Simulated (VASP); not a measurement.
# CdSe (Imm2) in VASP: single point with PBE

Aim: the single point of CdSe with PBE.

Everything below comes from runs of VASP 6.6.1. Logs are shortened: lines on timing, memory, paths and dates and some standing lists are left out, and cuts for length are marked.

### Step 1. The cell of the first run

It takes space group Imm2 (No. 44, orthorhombic). The conventional cell has a = 4.279 Å, b = 4.482 Å, c = 6.052 Å, α = 90.00°, β = 90.00°, γ = 90.00°. Within 3.5 Å of Cd (site symmetry mm2) lie 4 Se at 2.66 to 2.67 Å. Within 3.5 Å of Se (site symmetry mm2) lie 4 Cd at 2.66 to 2.67 Å.

### Step 2. Single point, PBE

The input, INCAR:

```
SYSTEM = CdSe
PREC = Accurate
ENCUT = 520
EDIFF = 1E-6
ISMEAR = 0
SIGMA = 0.01
LREAL = .FALSE.
LASPH = .TRUE.
NELM = 60
ALGO = Normal
ISIF = 2
LWAVE = .FALSE.
LCHARG = .TRUE.
GGA = PE
LELF = .TRUE.
LVHAR = .TRUE.
NBANDS = 26
```

The input, KPOINTS:

```
Automatic mesh
0
G
  8 6 8
  0 0 0
```

The input, POSCAR:

```
CdSe
1.0
    4.2794102397      0.0000000000      0.0000000000
    0.0000000000      6.0520000000      0.0000000000
    0.0000000000      0.0000000000      4.4818829125
Cd Se
2 2
Direct
    0.0000000000      0.0049403215      0.0000000000
    0.5000000000      0.5049403215      0.5000000000
    0.5000000000      0.7450596785      0.0000000000
    0.0000000000      0.2450596785      0.5000000000
```

Potentials or basis: VASP PAW PBE potentials, release 64 (Cd, Se).

Command:

```
> cat potpaw_PBE.64/Cd/POTCAR potpaw_PBE.64/Se/POTCAR > POTCAR
> mpirun -np 1 vasp_std > vasp.out
```

OUTCAR:

```text
SYSTEM = CdSe
   PREC = Accurate
   ENCUT = 520
   EDIFF = 1E-6
   ISMEAR = 0
   LREAL = .FALSE.
   LASPH = .TRUE.
   NELM = 60
   ISIF = 2
   GGA = PE

 ion  position               nearest neighbor table
   1  0.000  0.005  0.000-   3 2.66   3 2.66   4 2.67   4 2.67
   2  0.500  0.505  0.500-   4 2.66   4 2.66   3 2.67   3 2.67
   3  0.500  0.745  0.000-   1 2.66   1 2.66   2 2.67   2 2.67
   4  0.000  0.245  0.500-   2 2.66   2 2.66   1 2.67   1 2.67

  LATTYP: Found a simple orthorhombic cell.
 ALAT       =     4.2794102397
 B/A-ratio  =     1.0473132188
 C/A-ratio  =     1.4142135624

  Lattice vectors:

 A1 = (  -4.2794102397,   0.0000000000,   0.0000000000)
 A2 = (   0.0000000000,   0.0000000000,   4.4818829125)
 A3 = (   0.0000000000,   6.0520000000,   0.0000000000)

Analysis of symmetry for initial positions (statically):
=====================================================================
 Subroutine PRICEL returns following result:

  LATTYP: Found a body centered orthorhombic cell.
 ALAT       =     4.2794102397
 B/A-ratio  =     1.0473132188
 C/A-ratio  =     1.4142135624

  Lattice vectors:

 A1 = (   2.1397051198,   3.0260000000,   2.2409414563)
 A2 = (  -2.1397051198,   3.0260000000,  -2.2409414563)
 A3 = (  -2.1397051199,  -3.0260000000,   2.2409414562)

   2 primitive cells build up your supercell.

 Routine SETGRP: Setting up the symmetry group for a
 simple orthorhombic supercell.

 Subroutine GETGRP returns: Found  4 space group operations
 (whereof  4 operations were pure point group operations)
 out of a pool of  8 trial point group operations.

The static configuration has the point symmetry C_2v.

Analysis of symmetry for dynamics (positions and initial velocities):
=====================================================================
 Subroutine PRICEL returns following result:

  LATTYP: Found a body centered orthorhombic cell.
 ALAT       =     4.2794102397
 B/A-ratio  =     1.0473132188
 C/A-ratio  =     1.4142135624

  Lattice vectors:

 A1 = (   2.1397051198,   3.0260000000,   2.2409414563)
 A2 = (  -2.1397051198,   3.0260000000,  -2.2409414563)
 A3 = (  -2.1397051199,  -3.0260000000,   2.2409414562)

   2 primitive cells build up your supercell.

 Routine SETGRP: Setting up the symmetry group for a
 simple orthorhombic supercell.

 Subroutine GETGRP returns: Found  4 space group operations
 (whereof  4 operations were pure point group operations)
 out of a pool of  8 trial point group operations.

The dynamic configuration has the point symmetry C_2v.

 Subroutine INISYM returns: Found  4 space group operations
 (whereof  4 operations are pure point group operations),
 and found     2 'primitive' translations

----------------------------------------------------------------------------------------

                                     Primitive cell

  volume of cell :      58.0381

  direct lattice vectors                    reciprocal lattice vectors
     2.139705120  3.026000000  2.240941456    -0.000000000  0.165234633  0.223120510
    -2.139705120  3.026000000 -2.240941456    -0.233677059  0.165234633 -0.000000000
    -2.139705120 -3.026000000  2.240941456    -0.233677059 -0.000000000  0.223120510

  length of vectors
     4.330915909  4.330915909  4.330915909     0.277642298  0.286194780  0.323090900

  position of ions in fractional coordinates (direct lattice)
     0.004940322  0.004940322  1.000000000
     0.745059678  0.245059678  0.500000000

  ion indices of the primitive-cell ions
   primitive index   ion index
                 1           1
                 2           4

----------------------------------------------------------------------------------------

 KPOINTS: Automatic mesh

Automatic generation of k-mesh.
 Grid dimensions read from file:
 generate k-points for:    8    6    8

 Generating k-lattice:

  Cartesian coordinates                     Fractional coordinates (reciprocal lattice)
     0.029209632  0.000000000  0.000000000     0.125000000  0.000000000  0.000000000
     0.000000000  0.027539106  0.000000000     0.000000000  0.166666667  0.000000000
     0.000000000  0.000000000  0.027890064     0.000000000  0.000000000  0.125000000

  Length of vectors
     0.029209632  0.027539106  0.027890064

  Shift w.r.t. Gamma in fractional coordinates (k-lattice)
     0.000000000  0.000000000  0.000000000

 Subroutine IBZKPT returns following result:
 ===========================================

 Found    100 irreducible k-points:

 Following reciprocal coordinates:
            Coordinates               Weight
  0.000000  0.000000  0.000000      1.000000
  0.125000  0.000000  0.000000      2.000000
  0.250000  0.000000  0.000000      2.000000
  0.375000  0.000000  0.000000      2.000000
  0.500000  0.000000  0.000000      1.000000
  0.000000  0.166667  0.000000      2.000000
[... 16 lines left out ...]
  0.250000  0.000000  0.125000      4.000000
  0.375000  0.000000  0.125000      4.000000
 [... further k-points ...]
   k-points           NKPTS =    100   k-points in BZ     NKDIM =    100   number of bands    NBANDS=     26
   number of dos      NEDOS =    301   number of ions     NIONS =      4
   total plane-waves  NPLWV =  55296
   dimension x,y,z NGX =    32 NGY =   48 NGZ =   36
   dimension x,y,z NGXF=    64 NGYF=   96 NGZF=   72
   ions per type =               2   2
   NGX,Y,Z   is equivalent  to a cutoff of  12.43, 13.19, 13.35 a.u.
   NGXF,Y,Z  is equivalent  to a cutoff of  24.86, 26.37, 26.71 a.u.
 SYSTEM =  CdSe
   PREC   = accura    normal or accurate (medium, high low for compatibility)
   ISTART =      0    job   : 0-new  1-cont  2-samecut
   ICHARG =      2    charge: 1-file 2-atom 10-const
   ISPIN  =      1    spin polarized calculation?
   LNONCOLLINEAR =      F non collinear calculations
   LSORBIT =      F    spin-orbit coupling
   LASPH  =      T    aspherical Exc in radial PAW
   ENCUT  =  520.0 eV  38.22 Ry    6.18 a.u.   7.96 11.25  8.33*2*pi/ulx,y,z
   NELM   =     60;   NELMIN=  2; NELMDL= -5     # of ELM steps
   EDIFF  = 0.1E-05   stopping-criterion for ELM
   LREAL  =      F    real-space projection
   EDIFFG = 0.1E-04   stopping-criterion for IOM
   NSW    =      0    number of steps for IOM
   IBRION =     -1    ionic relax: 0-MD 1-quasi-New 2-CG
   NFREE  =      0    steps in history (QN), initial steepest desc. (CG)
   ISIF   =      2    stress and relaxation
   ISYM   =      2    0-nonsym 1-usesym 2-fastsym
   POTIM  = 0.5000    time-step for ionic-motion
   TEBEG  =    0.0;   TEEND  =   0.0 temperature during run
   PSTRESS=    0.0 pullay stress
   NELECT =      36.0000    total number of electrons
   NUPDOWN=      -1.0000    fix difference up-down
   EMIN   =  10.00;   EMAX   =-10.00  energy-range for DOS
   EFERMI =   0.00;   METHOD = LEGACY
   ISMEAR =     0;   SIGMA  =   0.01  broadening in eV -4-tet -1-fermi 0-gaus
   EFERMI_NEDOS =   21; number of points for ismear=-14 and -15
   IALGO  =     38    algorithm
   IMIX   =      4    mixing-type and parameters
     AMIX     =   0.40;   BMIX     =  1.00
     AMIX_MAG =   1.60;   BMIX_MAG =  1.00
  volume/ion in A,a.u.               =      29.02       195.83
  Fermi-wavevector in a.u.,A,eV,Ry     =   1.108140  2.094081 16.707598  1.227974
  Thomas-Fermi vector in A             =   2.244663
   LORBIT       =      0    0 simple, 1 ext, 2 COOP (PROOUT), +10 PAW based schemes
   GGA     = PE    functional components
   LHFCALC =     F    Hartree Fock is set to
   AEXX    =    0.0000 exact exchange contribution
   IVDW    =     0    specifies the selected vdW correction
   LEPSILON=     F    determine dielectric tensor
   LRPA    =     F    only Hartree local field effects (RPA)
 non-spin polarized calculation
 Gauss-broadening in eV      SIGMA  =   0.01
  energy-cutoff  :      520.00
  volume of cell :      116.08
 maximum number of plane-waves:      3160
 NGX is ok and might be reduce to    32
   NGX = 15   NGY = 23   NGZ = 17

 number of electron      36.0000003 magnetization

 Free energy of the ion-electron system (eV)
  ---------------------------------------------------
  ext. energy  EPLUGINS =         0.00000000
  ---------------------------------------------------
  free energy    TOTEN  =       -10.96646809 eV

  energy without entropy =      -10.96646809  energy(sigma->0) =      -10.96646809

 E-fermi :   0.8430     XC(G=0):  -8.7473

 val. band max:        0.7732962790   @ k =   0.0000   0.0000   0.0000
 cond. band min:       1.2329516967   @ k =   0.0000   0.0000   0.0000
 fundamental gap:      0.4596554178
 Fermi energy:         0.8429764562

 k-point     1 :       0.0000    0.0000    0.0000
  band No.  band energies     occupation
      1     -11.7194      2.00000
      2     -11.2587      2.00000
      3      -7.1435      2.00000
      4      -7.1286      2.00000
      5      -7.1284      2.00000
      6      -6.9624      2.00000
[... 18 lines left out ...]
     25       9.8043      0.00000
     26      10.3669      0.00000

 k-point     2 :       0.1250    0.0000    0.0000
  band No.  band energies     occupation
      1     -11.6839      2.00000
      2     -11.2584      2.00000
      3      -7.1339      2.00000
      4      -7.1155      2.00000
      5      -7.0977      2.00000
      6      -6.9705      2.00000
[... 18 lines left out ...]
     25       9.4437      0.00000
     26      10.1120      0.00000

 k-point     3 :       0.2500    0.0000    0.0000
  band No.  band energies     occupation
      1     -11.5900      2.00000
      2     -11.2648      2.00000
      3      -7.1070      2.00000
      4      -7.0809      2.00000
      5      -7.0037      2.00000
      6      -6.9940      2.00000
[... 572 lines left out ...]
 k-point    23 :       0.2500    0.0000    0.1250
  band No.  band energies     occupation
      1     -11.5631      2.00000
      2     -11.2626      2.00000
      3      -7.0872      2.00000
      4      -7.0609      2.00000
      5      -6.9991      2.00000
      6      -6.9869      2.00000
[... 18 lines left out ...]
     25       7.8444      0.00000
     26       8.7402      0.00000

 k-point    24 :       0.3750    0.0000    0.1250
  band No.  band energies     occupation
      1     -11.4494      2.00000
      2     -11.2872      2.00000
      3      -7.0530      2.00000
      4      -7.0242      2.00000
      5      -7.0036      2.00000
      6      -6.9651      2.00000
[... 18 lines left out ...]
     25       8.0119      0.00000
     26       9.1919      0.00000

 [... further k-points ...]

------------------------ aborting loop because EDIFF is reached ----------------------------------------

  FORCE on cell =-STRESS in cart. coord.  units (eV):
  Direction    XX          YY          ZZ          XY          YZ          ZX
  --------------------------------------------------------------------------------------
  -------------------------------------------------------------------------------------
  Total        1.6240929      1.1551091      0.1911869      0.0000000      0.0000000      0.0000000
  in kB       22.4170320     15.9437408      2.6389143      0.0000000      0.0000000      0.0000000
  external PRESSURE =      13.6665623 kB  Pullay stress =       0.0000000 kB

 VOLUME and BASIS-vectors are now :
 -----------------------------------------------------------------------------
  energy-cutoff  :      520.00
  volume of cell :      116.08
      direct lattice vectors                 reciprocal lattice vectors
     4.279410240  0.000000000  0.000000000     0.233677059  0.000000000  0.000000000
     0.000000000  6.052000000  0.000000000     0.000000000  0.165234633  0.000000000
     0.000000000  0.000000000  4.481882912     0.000000000  0.000000000  0.223120510

 POSITION                                       TOTAL-FORCE (eV/Angst)
 -----------------------------------------------------------------------------------
      0.00000      0.02990      0.00000         0.000000      0.003710     -0.000000
      2.13971      3.05590      2.24094         0.000000      0.003710     -0.000000
      2.13971      4.50910      0.00000        -0.000000     -0.003710      0.000000
      0.00000      1.48310      2.24094         0.000000     -0.003710      0.000000
 -----------------------------------------------------------------------------------
    total drift:                                0.000000      0.000298      0.000000

  FREE ENERGIE OF THE ION-ELECTRON SYSTEM (eV)
  ---------------------------------------------------
  free  energy   TOTEN  =       -10.9664680885 eV

  energy  without entropy=      -10.9664680885  energy(sigma->0) =      -10.96646809
```

Wall time 2.9 min (1 thread of Intel Xeon Platinum 8488C (Sapphire Rapids), shared host); peak memory 0.4 GiB.

Results:

| Property | Result |
| --- | --- |
| Free energy | -10.9665 eV |
| Pressure | 1.4 GPa |
| Largest force | 0.004 eV/Å |
| Band gap on the k mesh | 0.46 eV |

Forces in eV/Å, atoms in the order of the input:
```
Cd   0.000  0.004  0.000
Cd   0.000  0.004  0.000
Se   0.000 -0.004  0.000
Se   0.000 -0.004  0.000
```

Stress tensor (GPa, compression positive):
```
2.24 0.00 0.00
0.00 1.59 0.00
0.00 0.00 0.26
```
